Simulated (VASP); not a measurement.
Calculation: LDA (Ceperley-Alder, Perdew-Zunger), VASP's LDA PAW potentials (set 64) (plane waves; VASP).

VASP input:

### POSCAR
```
InP
1
   -0.0000000000     2.6242986709     2.6242986709
    2.6242986709     0.0000000000     2.6242986709
    2.6242986709     2.6242986709    -0.0000000000
In P
1 1
Direct
  0.0000000000   0.0000000000   0.0000000000
  0.2500000000   0.2500000000   0.2500000000
```

**INCAR**
```
! general
SYSTEM   =  InP
PREC     =  Accurate
ENCUT    =  500
LREAL    =  F
LASPH    =  T

! electronic loop
EDIFF    =  1E-6
NELM     =  100
ALGO     =  Normal
LMAXMIX  =  4

! smearing
ISMEAR   =  0
SIGMA    =  0.05

! ions
IBRION   =  2
NSW      =  40
ISIF     =  3
EDIFFG   =  -0.02
PSTRESS  =  450

! output
LWAVE    =  F
LCHARG   =  F
```

**KPOINTS**
```
kpoints
0
Gamma
9 9 9
```

POTCAR, in this order: In_d P (LDA.64 set). Program: vasp_std.

What VASP printed:

### OSZICAR
```
       N       E                     dE             d eps       ncg     rms          rms(c)
DAV:   1     0.116540985192E+03    0.11654E+03   -0.87078E+03   910   0.169E+03
DAV:   2    -0.140521607508E+01   -0.11795E+03   -0.11401E+03   950   0.338E+02
DAV:   3    -0.878593897448E+01   -0.73807E+01   -0.73412E+01  1198   0.920E+01
DAV:   4    -0.896612641173E+01   -0.18019E+00   -0.18008E+00  1111   0.146E+01
DAV:   5    -0.897411443338E+01   -0.79880E-02   -0.79876E-02  1317   0.290E+00    0.102E+01
DAV:   6    -0.836198369518E+01    0.61213E+00   -0.87230E-01  1281   0.230E+01    0.551E+00
DAV:   7    -0.826072819375E+01    0.10126E+00   -0.42134E-01  1209   0.769E+00    0.170E+00
DAV:   8    -0.825342991139E+01    0.72983E-02   -0.42650E-02  1265   0.332E+00    0.104E+00
DAV:   9    -0.825286584704E+01    0.56406E-03   -0.24122E-03  1309   0.107E+00    0.459E-01
DAV:  10    -0.825291694683E+01   -0.51100E-04   -0.22408E-04  1406   0.191E-01    0.223E-01
DAV:  11    -0.825288228575E+01    0.34661E-04   -0.11596E-04  1337   0.235E-01    0.174E-01
DAV:  12    -0.825287469096E+01    0.75948E-05   -0.16231E-05  1115   0.622E-02    0.445E-02
DAV:  13    -0.825287451603E+01    0.17493E-06   -0.24272E-06   892   0.137E-02
   1 F= 0.18995953E+01 E0= 0.18995953E+01  d E =0.189960E+01
```

File OUTCAR:
```
------------------------ aborting loop because EDIFF is reached ----------------------------------------
  FORCE on cell =-STRESS in cart. coord.  units (eV):
  Direction    XX          YY          ZZ          XY          YZ          ZX
  --------------------------------------------------------------------------------------
  Total       10.1793882     10.1793882     10.1793882      0.0000000     -0.0000000     -0.0000000
  in kB      451.1931333    451.1931333    451.1931333      0.0000000     -0.0000000     -0.0000000
  external PRESSURE =       1.1931333 kB  Pullay stress =     450.0000000 kB
  volume of cell :       36.15
      direct lattice vectors                 reciprocal lattice vectors
     0.000000000  2.624298671  2.624298671    -0.190527094  0.190527094  0.190527094
     2.624298671  0.000000000  2.624298671     0.190527094 -0.190527094  0.190527094
     2.624298671  2.624298671  0.000000000     0.190527094  0.190527094 -0.190527094
  FREE ENERGIE OF THE ION-ELECTRON SYSTEM (eV)
  ---------------------------------------------------
  free  energy   TOTEN  =        -8.2528745160 eV

  energy  without entropy=       -8.2528745160  energy(sigma->0) =       -8.25287452
  enthalpy is  TOTEN    =         1.8995953354 eV   P V=       10.1524698515

 reached required accuracy - stopping structural energy minimisation
```
(Selected blocks of OUTCAR.)

File OUTCAR:
```
 val. band max:        9.4992191939   @ k =   0.0000   0.0000   0.0000

 cond. band min:      10.4063715900   @ k =   0.4444   0.4444   0.0000


 Fermi energy:         9.7256824901

 k-point     1 :       0.0000    0.0000    0.0000
  band No.  band energies     occupation
      1      -5.9933      2.00000
      2      -5.9933      2.00000
      3      -5.9933      2.00000
      4      -5.5857      2.00000
      5      -5.5857      2.00000
      6      -4.9312      2.00000
      7       9.4992      2.00000
      8       9.4992      2.00000
      9       9.4992      2.00000
     10      11.6245      0.00000
     11      13.1770      0.00000
     12      13.1770      0.00000
     13      13.1770      0.00000

 k-point     2 :       0.1111    0.0000    0.0000
  band No.  band energies     occupation
      1      -6.0632      2.00000
      2      -5.9764      2.00000
      3      -5.9764      2.00000
      4      -5.5863      2.00000
      5      -5.5863      2.00000
      6      -4.6782      2.00000
      7       8.0080      2.00000
      8       9.2190      2.00000
      9       9.2190      2.00000
     10      12.0887      0.00000
     11      13.5350      0.00000
     12      13.5350      0.00000
     13      13.6839      0.00000

 k-point     3 :       0.2222    0.0000    0.0000
  band No.  band energies     occupation
      1      -6.1895      2.00000
      2      -5.9381      2.00000
      3      -5.9381      2.00000
      4      -5.5826      2.00000
      5      -5.5826      2.00000
      6      -4.0046      2.00000
      7       5.6508      2.00000
      8       8.6658      2.00000
      9       8.6658      2.00000
     10      11.9388      0.00000
     11      14.0898      0.00000
     12      14.0898      0.00000
     13      15.0924      0.00000

 k-point     4 :       0.3333    0.0000    0.0000
  band No.  band energies     occupation
      1      -6.2964      2.00000
      2      -5.9051      2.00000
      3      -5.9051      2.00000
...
```

Unless said otherwise, spin-orbit coupling is left out, though it shifts the bands of the heavy elements here.

The compound is InP in the zinc blende structure. It was relaxed first under an external pressure of 45 GPa. At this pressure the structure is hypothetical: real InP turns to a denser, metallic phase well below it, and the small cell and its symmetry keep the calculation in zinc blende. The band edges are those on the 9 × 9 × 9 mesh, which leaves out the X point.
